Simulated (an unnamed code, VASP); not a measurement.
## AlGaP2 (generalised stacking fault on (111) (glide set) of a GaP-AlP solid solution) in two plane-wave programs

Aim: how closely do two programs agree when they are given the same cell, functional and k mesh? Of the first pair: The structure shown is the start of the unnamed-code relaxation below; VASP solves that cell, so the two are compared at the walk's first step.

Calculated with the unnamed code; plane waves, with VASP 6.6.1 beside it; PBE.

### 1. The starting structure

The cell holds 72 atoms: 18 Al, 36 P and 18 Ga. Its edges and angles: a = 6.683 Å, b = 11.576 Å, c = 20.062 Å, α = 90.0°, β = 72.2°, γ = 90.0°. As first built, before any earlier steps moved the atoms or strained the cell (in the runner's words): zinc-blende GaP (a = 5.4569 A), cell with z along [111], 1 x 3 x 2 periods; the third cell vector is tilted by 0.917 of 1/2[11-2] and lengthened by 0.2 A, so the cell holds one fault (glide set); displaced by a Gaussian of 0.01 A; 18 of 36 Ga sites given to Al at random (lattice constant by Vegard's rule between GaP and AlP). The structure's axis is c.

### 2. The unnamed code: relaxation, PBE

The unnamed code runs on its PAW soft_1 files.

The two programs are compared at the cell with which this relaxation starts, whose forces are those of its first step.

Contents of input.yaml:

```yaml
crystal:
  lattice:
    - [6.683310288696762, 0.0, 0.0]
    - [0.0, 11.575832982770613, 0.0]
    - [6.1263900423396604, 0.0, 19.10325610364521]
  atoms:
    - { symbol: Al, position: [0.4816808843844425, 0.1646897702124627, 0.019701810471044932] }
    - { symbol: P, position: [0.37145309921471703, 0.1667854148940318, 0.14377835437441075] }
    - { symbol: Ga, position: [0.6617621690945231, 0.1670749994941429, 0.18567438909750336] }
    - { symbol: P, position: [0.5523469020078456, 0.16841489411009175, 0.309469473293339] }
    - { symbol: Ga, position: [0.9824495543281747, 0.0008557034325040062, 0.020195029220853613] }
    - { symbol: P, position: [0.8629265635109519, 0.9999448937248523, 0.1452903768915732] }
    - { symbol: Al, position: [0.1643235260179769, 0.0002579381823183286, 0.18533239753085276] }
    - { symbol: P, position: [0.049258734030701905, 0.9999235634092971, 0.30897244802489027] }
    - { symbol: Ga, position: [0.3433080257198849, 0.0005739668221669587, 0.35108948094911274] }
    - { symbol: P, position: [0.23120804663452724, 0.9981906724960944, 0.4750807600467453] }
    - { symbol: Al, position: [0.48089247214178327, 0.5002450808117622, 0.019928196040785662] }
    - { symbol: P, position: [0.36771377752720186, 0.500193646019328, 0.14412218056743223] }
    - { symbol: Ga, position: [0.6614504326891922, 0.4992907518890144, 0.1855387062588165] }
    - { symbol: P, position: [0.5507799943983159, 0.49906512172864026, 0.3082141480413106] }
    - { symbol: Al, position: [0.9819168777054447, 0.33291770822026034, 0.021201544476217075] }
    - { symbol: P, position: [0.8664557629773803, 0.3325001868387509, 0.14418770801597766] }
    - { symbol: Ga, position: [0.16325320348581632, 0.3334626194921655, 0.18510940796814865] }
    - { symbol: P, position: [0.05006812088441039, 0.33303785587879275, 0.30974170560425635] }
    - { symbol: Al, position: [0.34578373445863464, 0.3335433870077045, 0.34982814990569555] }
    - { symbol: P, position: [0.23556855556417503, 0.33382863849440925, 0.4733533507744383] }
    - { symbol: Ga, position: [0.846859131955188, 0.165182439323885, 0.34972124534474364] }
    - { symbol: P, position: [0.7329643018452945, 0.1658861628079464, 0.4731600607187861] }
    - { symbol: Ga, position: [0.02559615690154288, 0.1669843129066055, 0.5150456987518549] }
    - { symbol: P, position: [0.9133683829484284, 0.16713435445940797, 0.6388132709448612] }
    - { symbol: Al, position: [0.21181905151047473, 0.16576778638804068, 0.6797185663042249] }
    - { symbol: P, position: [0.0942315577598247, 0.1681169937829244, 0.8043238272205133] }
    - { symbol: Ga, position: [0.5274692588159794, 0.9989834459151481, 0.5155143055753886] }
    - { symbol: P, position: [0.4137655695034201, 0.00037845150494830113, 0.637945738199286] }
    - { symbol: Al, position: [0.7104252863135727, 0.9997882409040627, 0.680010734667701] }
    - { symbol: P, position: [0.5970705811177028, 0.9996428603076797, 0.803088807584072] }
    - { symbol: Ga, position: [0.8928630865946119, 0.00028561636397744214, 0.8455584293282755] }
    - { symbol: P, position: [0.7786836143363144, 0.9991330169966506, 0.9693025046432647] }
    - { symbol: Ga, position: [0.48079773058715913, 0.8322735529830437, 0.020750560028267313] }
    - { symbol: P, position: [0.3674084474931898, 0.8322702251452825, 0.1445175049906117] }
    - { symbol: Al, position: [0.6644879173662814, 0.8339974930915843, 0.18553257541948445] }
    - { symbol: P, position: [0.5486438745814886, 0.8336603874369983, 0.30980153930053916] }
    - { symbol: Ga, position: [0.9807154032277206, 0.6670784868834811, 0.021095398410876192] }
    - { symbol: P, position: [0.8680886080507513, 0.6676898336695071, 0.14438416855003547] }
    - { symbol: Al, position: [0.1612859726950079, 0.6665558546228906, 0.1848671722675234] }
    - { symbol: P, position: [0.05021663743784503, 0.6655165458262787, 0.3099552722193215] }
    - { symbol: Al, position: [0.3493326456808849, 0.6667658303325343, 0.3508764703934055] }
    - { symbol: P, position: [0.2322134451216243, 0.6669513483786265, 0.4743434801258962] }
    - { symbol: Ga, position: [0.8478576814545129, 0.49930348205859837, 0.3495253056644565] }
    - { symbol: P, position: [0.7313629884839269, 0.4998821670716441, 0.4754504407673355] }
    - { symbol: Al, position: [0.02590045676697554, 0.499971956121815, 0.5159475262258039] }
    - { symbol: P, position: [0.9141612024938232, 0.5002436861864639, 0.6390919396060577] }
    - { symbol: Al, position: [0.2086983996478088, 0.4990810080450105, 0.6809424546226294] }
    - { symbol: P, position: [0.09559531506111275, 0.5003302516579867, 0.8038372584983781] }
    - { symbol: Al, position: [0.5278318256843566, 0.3339356551582359, 0.5150189376433554] }
    - { symbol: P, position: [0.4143079505438524, 0.33279569862819125, 0.6399767349440375] }
    - { symbol: Al, position: [0.7105926690345928, 0.33503282104018595, 0.6796802540246546] }
    - { symbol: P, position: [0.5963904753560211, 0.3329458826916809, 0.8058066449890628] }
    - { symbol: Ga, position: [0.8903988314724404, 0.3315005237820023, 0.845814321622541] }
    - { symbol: P, position: [0.7814895949667835, 0.33200928920512957, 0.9689405046461727] }
    - { symbol: Al, position: [0.39025531427313614, 0.16750714295555755, 0.8453879009391182] }
    - { symbol: P, position: [0.2780604654054118, 0.16750548055050077, 0.9684800721535416] }
    - { symbol: Al, position: [0.8420688588136306, 0.8313920281027491, 0.35079003314785684] }
    - { symbol: P, position: [0.732199022166573, 0.834329854969755, 0.4735948053401139] }
    - { symbol: Al, position: [0.025297171622207515, 0.8320702472640957, 0.5154879224013261] }
    - { symbol: P, position: [0.912402190617693, 0.8338123842179364, 0.6392793755248277] }
    - { symbol: Ga, position: [0.20736505466468821, 0.8326160504717713, 0.6808373161470725] }
    - { symbol: P, position: [0.09455606813294876, 0.8353362097561177, 0.803746393832638] }
    - { symbol: Ga, position: [0.5244181890263507, 0.66741305562591, 0.5157900162062115] }
    - { symbol: P, position: [0.41493341629532426, 0.6663073653572333, 0.6391001952570874] }
    - { symbol: Ga, position: [0.7126870506748405, 0.6659734278667468, 0.678649438861043] }
    - { symbol: P, position: [0.5945189174424483, 0.6661826919017525, 0.8038044508055152] }
    - { symbol: Ga, position: [0.8928389098915506, 0.6663428067507525, 0.845039037530041] }
    - { symbol: P, position: [0.7799399987482569, 0.666933476104922, 0.9682538624543642] }
    - { symbol: Ga, position: [0.39243275830431645, 0.5002490398952114, 0.8460646779281168] }
    - { symbol: P, position: [0.2757785269709895, 0.49922197389767503, 0.9710409132588219] }
    - { symbol: Al, position: [0.39570603978282815, 0.8348576075205475, 0.8441300595665102] }
    - { symbol: P, position: [0.2774788484592987, 0.8330079915287454, 0.9696419164726315] }
kpoints:
  mp_grid:
    grid: [2, 1, 1]
hamiltonian:
  xc: pbe
  pseudopotentials:
    kind: paw
    xc_functional: pbe
    paw:
      folder: "./paw"
scf:
  occupations:
    method: fermi_dirac
    width: 0.025
relax:
  f_tol: 0.05
  max_steps: 86
  cell: {}
output:
  forces: true
```

The run is started by

```sh
python study.py
```

This run, without the script's others, took 65 s on 4 threads of Intel Xeon Platinum 8488C (Sapphire Rapids), shared host.

### 3. VASP: single point, PBE, start cell, pair 1

The same cell, functional, mesh and smearing now go to VASP, with its own data sets.

Lines of VASP's logs that name or quote its potential files are left out.

Contents of INCAR:

```
SYSTEM = AlGaP2
PREC = Accurate
ENCUT = 400
EDIFF = 1E-06
NELM = 120
ISMEAR = -1
SIGMA = 0.025
LREAL = Auto
ALGO = Normal
GGA = PE
NBANDS = 288
LORBIT = 11
LWAVE = .FALSE.
LCHARG = .FALSE.
ISIF = 2
LASPH = .TRUE.
GGA_COMPAT = .FALSE.
EFERMI = MIDGAP
KPAR = 2
```

Contents of POSCAR:

```
AlGaP2
1.0
    6.6833100000      0.0000000000      0.0000000000
    0.0000000000     11.5758330000      0.0000000000
    6.1263900000      0.0000000000     19.1032560000
Al P Ga
18 36 18
Direct
    0.4816758458      0.1646879322      0.0197034474
    0.1643147086      0.0002591606      0.1853348979
    0.4808859670      0.5002490965      0.0199285399
    0.9819112106      0.3329177261      0.0212005744
    0.3457871078      0.3335397116      0.3498304163
    0.2118248426      0.1657677681      0.6797165886
    0.7104256986      0.9997898207      0.6800097324
    0.6644832396      0.8339961366      0.1855338169
    0.1612854040      0.6665524632      0.1848690087
    0.3493311639      0.6667684304      0.3508773583
    0.0258999022      0.4999726586      0.5159486948
    0.2086969987      0.4990828738      0.6809415107
    0.5278380792      0.3339370912      0.5150169165
    0.7105933404      0.3350342044      0.6796799457
    0.3902574724      0.1675041442      0.8453899168
    0.8420728125      0.8313958918      0.3507883682
    0.0252897478      0.8320697094      0.5154880404
    0.3957081906      0.8348600053      0.8441283517
    0.3714579840      0.1667871332      0.1437765374
    0.5523402564      0.1684112063      0.3094708043
    0.8629258056      0.9999453171      0.1452893685
    0.0492581964      0.9999194010      0.3089735069
    0.2312127638      0.9981916636      0.4750813160
    0.3677148371      0.5001972644      0.1441220282
    0.5507836579      0.4990655964      0.3082144740
    0.8664472154      0.3325030691      0.1441900794
    0.0500640439      0.3330386677      0.3097430093
    0.2355643588      0.3338247882      0.4733538618
    0.7329655844      0.1658887097      0.4731601775
    0.9133625522      0.1671326806      0.6388125668
    0.0942347166      0.1681174910      0.8043236190
    0.4137633415      0.0003801022      0.6379436050
    0.5970646752      0.9996429631      0.8030882275
    0.7786838702      0.9991332805      0.9693007307
    0.3674100015      0.8322683992      0.1445198661
    0.5486414302      0.8336592278      0.3098005911
    0.8680951136      0.6676927699      0.1443837637
    0.0502114462      0.6655158208      0.3099576324
    0.2322185307      0.6669498428      0.4743432219
    0.7313576081      0.4998862717      0.4754529804
    0.9141556168      0.5002404579      0.6390900064
    0.0955936987      0.5003268447      0.8038367910
    0.4143105088      0.3327967845      0.6399746724
    0.5963847330      0.3329436422      0.8058050418
    0.7814838033      0.3320106639      0.9689395358
    0.2780689010      0.1675041442      0.9684788813
    0.7321932427      0.8343330454      0.4735946584
    0.9123968303      0.8338147242      0.6392784560
    0.0945530748      0.8353351331      0.8037478009
    0.4149323069      0.6663105800      0.6391004759
    0.5945219871      0.6661809997      0.8038053827
    0.7799428234      0.6669325655      0.9682537888
    0.2757822843      0.4992210928      0.9710386544
    0.2774824383      0.8330113263      0.9696409869
    0.6617651423      0.1670722098      0.1856751540
    0.9824434941      0.0008552300      0.0201955101
    0.3432989935      0.0005701534      0.3510919814
    0.6614559866      0.4992902023      0.1855390516
    0.1632492193      0.3334619634      0.1851098054
    0.8468671815      0.1651803373      0.3497204874
    0.0255928819      0.1669858230      0.5150430900
    0.5274719974      0.9989864228      0.5155142139
    0.8928637803      0.0002850767      0.8455574275
    0.4807909587      0.8322770379      0.0207503894
    0.9807203931      0.6670794231      0.0210958802
    0.8478527090      0.4993074796      0.3495268032
    0.8903992196      0.3315009814      0.8458139283
    0.2073715174      0.8326139467      0.6808368165
    0.5244196621      0.6674163319      0.5157916535
    0.7126907689      0.6659736712      0.6786487078
    0.8928450647      0.6663451347      0.8450391912
    0.3924364804      0.5002490965      0.8460651943
```

Contents of KPOINTS:

```
Automatic mesh
0
Gamma
2 1 1
0 0 0
```

The projector-augmented-wave data sets are Al, P and Ga_d (PBE family, release 64).

The run is started by

```sh
mpirun -np 8 vasp_std
```

What it wrote:

```text
[banner, memory and clock lines left out]
running    8 mpi-ranks, on    1 nodes
[...]
|                                                                             |
|           W    W    AA    RRRRR   N    N  II  N    N   GGGG   !!!           |
|           W    W   A  A   R    R  NN   N  II  NN   N  G    G  !!!           |
|           W    W  A    A  R    R  N N  N  II  N N  N  G       !!!           |
|           W WW W  AAAAAA  RRRRR   N  N N  II  N  N N  G  GGG   !            |
|           WW  WW  A    A  R   R   N   NN  II  N   NN  G    G                |
|           W    W  A    A  R    R  N    N  II  N    N   GGGG   !!!           |
|                                                                             |
|     For optimal performance we recommend to set                             |
|       NCORE = 2 up to number-of-cores-per-socket                            |
|     NCORE specifies how many cores store one orbital (NPAR=cpu/NCORE).      |
|     This setting can greatly improve the performance of VASP for DFT.       |
|     The default, NCORE=1 might be grossly inefficient on modern             |
|     multi-core architectures or massively parallel machines. Do your        |
|     Unfortunately you need to use the default for GW and RPA                |
|     calculations (for HF NCORE is supported but not extensively tested      |
|     yet).                                                                   |
|                                                                             |

 LDA part: xc-table for (Slater+PW92), standard interpolation
 POSCAR, INCAR and KPOINTS ok, starting setup
[...]
entering main loop
       N       E                     dE             d eps       ncg     rms          rms(c)
DAV:   1     0.423589511188E+04    0.42359E+04   -0.15122E+05  1152   0.163E+03
DAV:   2     0.502913537722E+03   -0.37330E+04   -0.36180E+04  1320   0.435E+02
DAV:   3    -0.265281397547E+03   -0.76819E+03   -0.70629E+03  1456   0.172E+02
DAV:   4    -0.347003082444E+03   -0.81722E+02   -0.80242E+02  1584   0.506E+01
[...]
DAV:  16    -0.337102476598E+03   -0.34879E-04   -0.33456E-04  1680   0.517E-02    0.224E-02
DAV:  17    -0.337102480827E+03   -0.42287E-05   -0.23656E-05  1272   0.299E-02    0.996E-03
DAV:  18    -0.337102480726E+03    0.10100E-06   -0.87389E-06  1048   0.206E-02
   1 F= -.33710248E+03 E0= -.33710248E+03  d E =-.113441E-05
```

Hardware: 8 MPI ranks of Intel Xeon Platinum 8559C (Emerald Rapids), shared host.

Parts of OUTCAR (step 3):

```text
 POSITION                                       TOTAL-FORCE (eV/Angst)
 -----------------------------------------------------------------------------------
      3.33990      1.90640      0.37640         7.457631     -0.069517      2.431709
      2.23360      0.00300      3.54050        -0.125053      0.021177     -0.058574
      3.33600      5.79080      0.38070         8.326964      0.020382      2.796179
      6.69230      3.85380      0.40500         7.371832      0.066281      2.348256
      4.45420      3.86100      6.68290         0.039054      0.013032      0.110989
      5.57990      1.91890     12.98480        -0.196661      0.093543      0.183717
      8.91400     11.57340     12.99040        -0.153910      0.117121     -0.032859
      5.57760      9.65420      3.54430        -0.242713     -0.124638      0.115037
      2.21050      7.71590      3.53160         0.153258     -0.067173      0.248118
      4.48430      7.71840      6.70290        -0.202700     -0.120149     -0.032877
      3.33400      5.78760      9.85630         0.189660     -0.026891     -0.101828
      5.56650      5.77730     13.00820         0.080565      0.088479     -0.043381
      6.68290      3.86560      9.83850         0.097448     -0.183935      0.196810
      8.91310      3.87830     12.98410         0.032446     -0.201518      0.434787
[...]
-----------------------------------------------------------------------------------
    total drift:                               -0.003053      0.000961     -0.001499

  FREE ENERGIE OF THE ION-ELECTRON SYSTEM (eV)
  ---------------------------------------------------
  free  energy   TOTEN  =      -337.1024807256 eV

  energy  without entropy=     -337.1024795912  energy(sigma->0) =     -337.10248016
```

The run ends at a pressure of 4.03 GPa, with forces up to 8.8 eV/Å.

### 4. Comparison

Known differences besides the potentials themselves: the unnamed code takes its cutoff from its data sets, VASP runs at 400 eV. Total energies have different zeros and are not compared.

Forces on 9 of the 72 atoms, those with the largest forces and the largest differences (eV/Å; atoms numbered as in POSCAR):

| atom | unnamed code x, y, z | VASP x, y, z |
| --- | --- | --- |
| Al1 | 7.474, -0.073, 2.441 | 7.458, -0.070, 2.432 |
| Al3 | 8.345, 0.023, 2.807 | 8.327, 0.020, 2.796 |
| Al4 | 7.384, 0.067, 2.357 | 7.372, 0.066, 2.348 |
| P34 | -7.604, 0.035, -2.461 | -7.520, 0.037, -2.413 |
| P45 | -7.632, -0.006, -2.446 | -7.620, -0.007, -2.438 |
| P53 | -8.280, -0.092, -3.006 | -8.264, -0.094, -2.998 |
| P54 | -7.379, 0.064, -2.784 | -7.294, 0.063, -2.742 |
| Ga56 | 7.160, 0.012, 2.680 | 7.076, 0.014, 2.634 |
| Ga64 | 7.156, -0.026, 2.513 | 7.067, -0.027, 2.471 |

The forces differ by 16 meV/Å r.m.s., which is 0.9 % of the r.m.s. force of 1.858 eV/Å (both taken over all components).

### 5. The unnamed code: relaxation, PBE

This run makes the geometry at which the two programs are then compared. The cell compared in this pair holds 1506.14 Å³, against 1477.92 Å³ for the pair before.

The structure compared here is the end of the unnamed-code relaxation.

This is the run of step 2 again, met here at its other cell.

(Continued in part 2 of 2.)

[Lines on the potential files, build, host, timing and source positions are cut from VASP's logs without a mark.]

[Logs are printed without paths, hosts, clocks, repeated set-up lines and the standing remarks that a program may print on its own settings, such as how far it seeks lower states.]

[Hosts, paths, dates, database ids (printed as entryN), source tags and the programs' standing remarks are cut or masked in the printed files.]

[VASP runs that did not converge can be left out without a line of their own.]
